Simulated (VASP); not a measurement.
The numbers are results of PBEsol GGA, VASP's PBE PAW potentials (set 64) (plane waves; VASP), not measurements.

Input for VASP

### POSCAR
```
CdSe
1.0
  1.9622473964  -3.3987087084   0.0000000000
  1.9622473964   3.3987087084   0.0000000000
  0.0000000000   0.0000000000   6.7503974684
Cd Se
2 2
Cartesian
  1.9622473964  -1.1329051686   3.4286384697
  1.9622473964   1.1329051686   0.0534397355
  1.9622473964  -1.1329051686   5.8599084468
  1.9622473964   1.1329051686   2.4847097126
```

File KPOINTS:
```
Regular mesh
0
gamma
 7 7 4
0 0 0
```

**INCAR**
```
SYSTEM = CdSe
PREC = Accurate; ENCUT = 500; LREAL = F
LASPH = T
EDIFF = 1E-6; NELM = 100; ALGO = Normal
LMAXMIX = 4
ISMEAR = 0; SIGMA = 0.05
GGA = PS
IBRION = 2; NSW = 40; ISIF = 3
EDIFFG = -0.02; PSTRESS = 200
LWAVE = F; LCHARG = F
```

POTCAR, in this order: Cd Se (PBE.64 set). Program: vasp_std.

Estimate the energy per atom (σ→0), without the PV term.

```
Property                                Value
---------------------  ----------------------
energy per atom (σ→0)  -269.4 kJ/mol of atoms
pressure                            19.93 GPa
```

### OSZICAR
```
...
DAV:   7    -0.111884155668E+02    0.38175E-01   -0.99956E-01  1146   0.640E+00    0.229E+00
DAV:   8    -0.111682605317E+02    0.20155E-01   -0.16964E-01  1118   0.510E+00    0.625E-01
DAV:   9    -0.111678614051E+02    0.39913E-03   -0.17661E-02  1218   0.155E+00    0.235E-01
DAV:  10    -0.111678507092E+02    0.10696E-04   -0.95459E-04  1198   0.386E-01    0.591E-02
DAV:  11    -0.111678720652E+02   -0.21356E-04   -0.10723E-04  1134   0.767E-02    0.170E-02
DAV:  12    -0.111678756991E+02   -0.36339E-05   -0.84820E-06  1236   0.264E-02    0.127E-02
DAV:  13    -0.111678757993E+02   -0.10020E-06   -0.39796E-06   984   0.215E-02
   1 F= 0.71610439E-01 E0= 0.71610439E-01  d E =0.716104E-01
```

The compound is CdSe in the wurtzite structure. It was relaxed first under an external pressure of 20 GPa, where wurtzite is no longer the stable phase: CdSe turns to rock salt at a much lower pressure. With PSTRESS set, F and E0 in the last line of OSZICAR include the PV term, and the energy per atom in the table doesn't.
